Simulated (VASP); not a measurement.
Level of theory: PBE GGA, VASP's PBE PAW potentials (set 64) (plane waves; VASP).

The input files of a VASP run:

### KPOINTS
```
Automatic mesh
0
Gamma
1 1 1
0 0 0
```

**INCAR**
```
LORBIT=10
NUPDOWN=1
PREC=Normal
LWAVE=.TRUE.
LASPH=.TRUE.   ! aspherical one-centre terms
EDIFF=1E-5
NELMIN=4
ISMEAR=0
ISIF=2   ! forces and stress, cell fixed
EDIFFG=-0.03
ENCUT=400   ! plane-wave cut-off (eV)
IBRION=2   ! conjugate gradients
NELECT=861.0
ALGO=Fast   ! Davidson, then RMM-DIIS
SYSTEM=C108Si107
LCHARG=.FALSE.
ISPIN=2
LREAL=Auto
NSW=50   ! most ionic steps
GGA=PE   ! PBE
MAGMOM=215*0.0047
ISYM=0
NELM=100
SIGMA=0.05   ! width (eV)
```

File POSCAR:
```
C108Si107
1
   13.1374971534    -0.0000000000    -0.0000000000
   -0.0000000000    13.1374971534     0.0000000000
    0.0000000000     0.0000000000    13.1374971534
Si C
107 108
Direct
  0.6666670000   0.0000000000   0.0000000000
  0.8333330000   0.1666670000   0.0000000000
  0.8333330000   0.0000000000   0.1666670000
  0.3333330000   0.0000000000   0.0000000000
  0.5000000000   0.1666670000   0.0000000000
  0.6666670000   0.3333330000   0.0000000000
  0.8333330000   0.5000000000   0.0000000000
  0.5000000000   0.0000000000   0.1666670000
  0.6666670000   0.1666670000   0.1666670000
  0.8333330000   0.3333330000   0.1666670000
  0.6666670000   0.0000000000   0.3333330000
  0.8333330000   0.1666670000   0.3333330000
  0.8333330000   0.0000000000   0.5000000000
  0.0000000000   0.0000000000   0.0000000000
  0.1666670000   0.1666670000   0.0000000000
  0.3333330000   0.3333330000   0.0000000000
  0.5000000000   0.5000000000   0.0000000000
  0.6666670000   0.6666670000   0.0000000000
  0.8333330000   0.8333330000   0.0000000000
  0.1666670000   0.0000000000   0.1666670000
  0.3333330000   0.1666670000   0.1666670000
  0.4964820000   0.3343570000   0.1637950000
  0.6642230000   0.4966890000   0.1688010000
  0.8333330000   0.6666670000   0.1666670000
  0.3333330000   0.0000000000   0.3333330000
  0.5000000000   0.1666670000   0.3333330000
  0.6687040000   0.3366530000   0.3297130000
  0.8333330000   0.5000000000   0.3333330000
  0.5000000000   0.0000000000   0.5000000000
  0.6666670000   0.1666670000   0.5000000000
  0.8333330000   0.3333330000   0.5000000000
  0.6666670000   0.0000000000   0.6666670000
  0.8333330000   0.1666670000   0.6666670000
  0.8333330000   0.0000000000   0.8333330000
  0.0000000000   0.3333330000   0.0000000000
  0.1666670000   0.5000000000   0.0000000000
  0.3333330000   0.6666670000   0.0000000000
  0.5000000000   0.8333330000   0.0000000000
  0.0000000000   0.1666670000   0.1666670000
  0.1666670000   0.3333330000   0.1666670000
  0.3346940000   0.5000500000   0.1691850000
  0.5025970000   0.6700940000   0.1672300000
  0.6666670000   0.8333330000   0.1666670000
  0.0000000000   0.0000000000   0.3333330000
  0.1666670000   0.1666670000   0.3333330000
  0.3322290000   0.3319170000   0.3363150000
  0.6673520000   0.6704660000   0.3299120000
  0.8333330000   0.8333330000   0.3333330000
  0.1666670000   0.0000000000   0.5000000000
  0.3333330000   0.1666670000   0.5000000000
  0.4996230000   0.3365620000   0.4979620000
  0.6652320000   0.4994530000   0.5027470000
  0.8333330000   0.6666670000   0.5000000000
  0.3333330000   0.0000000000   0.6666670000
  0.5000000000   0.1666670000   0.6666670000
  0.6666670000   0.3333330000   0.6666670000
  0.8333330000   0.5000000000   0.6666670000
  0.5000000000   0.0000000000   0.8333330000
  0.6666670000   0.1666670000   0.8333330000
  0.8333330000   0.3333330000   0.8333330000
  0.0000000000   0.6666670000   0.0000000000
  0.1666670000   0.8333330000   0.0000000000
  0.0000000000   0.5000000000   0.1666670000
  0.1666670000   0.6666670000   0.1666670000
  0.3333330000   0.8333330000   0.1666670000
  0.0000000000   0.3333330000   0.3333330000
  0.1666670000   0.5000000000   0.3333330000
  0.3301300000   0.6630880000   0.3344010000
  0.5000000000   0.8333330000   0.3333330000
  0.0000000000   0.1666670000   0.5000000000
  0.1666670000   0.3333330000   0.5000000000
  0.3310210000   0.5024330000   0.5029950000
  0.4999120000   0.6677710000   0.5034270000
  0.6666670000   0.8333330000   0.5000000000
  0.0000000000   0.0000000000   0.6666670000
  0.1666670000   0.1666670000   0.6666670000
  0.3333330000   0.3333330000   0.6666670000
  0.5000000000   0.5000000000   0.6666670000
  0.6666670000   0.6666670000   0.6666670000
  0.8333330000   0.8333330000   0.6666670000
  0.1666670000   0.0000000000   0.8333330000
  0.3333330000   0.1666670000   0.8333330000
  0.5000000000   0.3333330000   0.8333330000
  0.6666670000   0.5000000000   0.8333330000
  0.8333330000   0.6666670000   0.8333330000
  0.0000000000   0.8333330000   0.1666670000
  0.0000000000   0.6666670000   0.3333330000
  0.1666670000   0.8333330000   0.3333330000
  0.0000000000   0.5000000000   0.5000000000
  0.1666670000   0.6666670000   0.5000000000
  0.3333330000   0.8333330000   0.5000000000
  0.0000000000   0.3333330000   0.6666670000
  0.1666670000   0.5000000000   0.6666670000
  0.3333330000   0.6666670000   0.6666670000
  0.5000000000   0.8333330000   0.6666670000
  0.0000000000   0.1666670000   0.8333330000
  0.1666670000   0.3333330000   0.8333330000
  0.3333330000   0.5000000000   0.8333330000
  0.5000000000   0.6666670000   0.8333330000
  0.6666670000   0.8333330000   0.8333330000
  0.0000000000   0.8333330000   0.5000000000
  0.0000000000   0.6666670000   0.6666670000
  0.1666670000   0.8333330000   0.6666670000
  0.0000000000   0.5000000000   0.8333330000
  0.1666670000   0.6666670000   0.8333330000
  0.3333330000   0.8333330000   0.8333330000
  0.0000000000   0.8333330000   0.8333330000
  0.7500000000   0.0833330000   0.0833330000
  0.9166670000   0.2500000000   0.0833330000
  0.9166670000   0.0833330000   0.2500000000
  0.4166670000   0.0833330000   0.0833330000
  0.5833330000   0.2500000000   0.0833330000
  0.7500000000   0.4166670000   0.0833330000
  0.9166670000   0.5833330000   0.0833330000
  0.5833330000   0.0833330000   0.2500000000
  0.7500000000   0.2500000000   0.2500000000
  0.9166670000   0.4166670000   0.2500000000
  0.7500000000   0.0833330000   0.4166670000
  0.9166670000   0.2500000000   0.4166670000
  0.9166670000   0.0833330000   0.5833330000
  0.0833330000   0.0833330000   0.0833330000
  0.2500000000   0.2500000000   0.0833330000
  0.4166670000   0.4166670000   0.0833330000
  0.5833330000   0.5833330000   0.0833330000
  0.7500000000   0.7500000000   0.0833330000
  0.9166670000   0.9166670000   0.0833330000
  0.2500000000   0.0833330000   0.2500000000
  0.4166670000   0.2500000000   0.2500000000
  0.5795990000   0.4149590000   0.2484830000
  0.7500000000   0.5833330000   0.2500000000
  0.9166670000   0.7500000000   0.2500000000
  0.4166670000   0.0833330000   0.4166670000
  0.5833330000   0.2500000000   0.4166670000
  0.7500000000   0.4166670000   0.4166670000
  0.9166670000   0.5833330000   0.4166670000
  0.5833330000   0.0833330000   0.5833330000
  0.7500000000   0.2500000000   0.5833330000
  0.9166670000   0.4166670000   0.5833330000
  0.7500000000   0.0833330000   0.7500000000
  0.9166670000   0.2500000000   0.7500000000
  0.9166670000   0.0833330000   0.9166670000
  0.0833330000   0.4166670000   0.0833330000
  0.2500000000   0.5833330000   0.0833330000
  0.4166670000   0.7500000000   0.0833330000
  0.5833330000   0.9166670000   0.0833330000
  0.0833330000   0.2500000000   0.2500000000
  0.2500000000   0.4166670000   0.2500000000
  0.4180680000   0.5864690000   0.2470940000
  0.5833330000   0.7500000000   0.2500000000
  0.7500000000   0.9166670000   0.2500000000
  0.0833330000   0.0833330000   0.4166670000
  0.2500000000   0.2500000000   0.4166670000
  0.4194490000   0.4190040000   0.4155760000
  0.5844100000   0.5840890000   0.4146450000
  0.7500000000   0.7500000000   0.4166670000
  0.9166670000   0.9166670000   0.4166670000
  0.2500000000   0.0833330000   0.5833330000
  0.4166670000   0.2500000000   0.5833330000
  0.5833330000   0.4166670000   0.5833330000
  0.7500000000   0.5833330000   0.5833330000
  0.9166670000   0.7500000000   0.5833330000
  0.4166670000   0.0833330000   0.7500000000
  0.5833330000   0.2500000000   0.7500000000
  0.7500000000   0.4166670000   0.7500000000
  0.9166670000   0.5833330000   0.7500000000
  0.5833330000   0.0833330000   0.9166670000
  0.7500000000   0.2500000000   0.9166670000
  0.9166670000   0.4166670000   0.9166670000
  0.0833330000   0.7500000000   0.0833330000
  0.2500000000   0.9166670000   0.0833330000
  0.0833330000   0.5833330000   0.2500000000
  0.2500000000   0.7500000000   0.2500000000
  0.4166670000   0.9166670000   0.2500000000
  0.0833330000   0.4166670000   0.4166670000
  0.2500000000   0.5833330000   0.4166670000
  0.4166670000   0.7500000000   0.4166670000
  0.5833330000   0.9166670000   0.4166670000
  0.0833330000   0.2500000000   0.5833330000
  0.2500000000   0.4166670000   0.5833330000
  0.4166670000   0.5833330000   0.5833330000
  0.5833330000   0.7500000000   0.5833330000
  0.7500000000   0.9166670000   0.5833330000
  0.0833330000   0.0833330000   0.7500000000
  0.2500000000   0.2500000000   0.7500000000
  0.4166670000   0.4166670000   0.7500000000
  0.5833330000   0.5833330000   0.7500000000
  0.7500000000   0.7500000000   0.7500000000
  0.9166670000   0.9166670000   0.7500000000
  0.2500000000   0.0833330000   0.9166670000
  0.4166670000   0.2500000000   0.9166670000
  0.5833330000   0.4166670000   0.9166670000
  0.7500000000   0.5833330000   0.9166670000
  0.9166670000   0.7500000000   0.9166670000
  0.0833330000   0.9166670000   0.2500000000
  0.0833330000   0.7500000000   0.4166670000
  0.2500000000   0.9166670000   0.4166670000
  0.0833330000   0.5833330000   0.5833330000
  0.2500000000   0.7500000000   0.5833330000
  0.4166670000   0.9166670000   0.5833330000
  0.0833330000   0.4166670000   0.7500000000
  0.2500000000   0.5833330000   0.7500000000
  0.4166670000   0.7500000000   0.7500000000
  0.5833330000   0.9166670000   0.7500000000
  0.0833330000   0.2500000000   0.9166670000
  0.2500000000   0.4166670000   0.9166670000
  0.4166670000   0.5833330000   0.9166670000
  0.5833330000   0.7500000000   0.9166670000
  0.7500000000   0.9166670000   0.9166670000
  0.0833330000   0.9166670000   0.5833330000
  0.0833330000   0.7500000000   0.7500000000
  0.2500000000   0.9166670000   0.7500000000
  0.0833330000   0.5833330000   0.9166670000
  0.2500000000   0.7500000000   0.9166670000
  0.4166670000   0.9166670000   0.9166670000
  0.0833330000   0.9166670000   0.9166670000
```

POTCAR, in this order: Si C (PBE.64 set). Program: vasp_gam.

What will the output report for the largest plane-wave count, FFT grid (NGX, NGY, NGZ)?

```yaml
largest_plane_wave_count: 20578
FFT grid (NGX, NGY, NGZ): 64 × 64 × 64
```

The cell is a supercell with a defect, built from SiC (zinc blende): vac_Si, charge -1. NUPDOWN=1 holds it in a doublet, whereas this vacancy's ground state is a quartet (NUPDOWN=3); the plane-wave count and FFT grid don't depend on this.
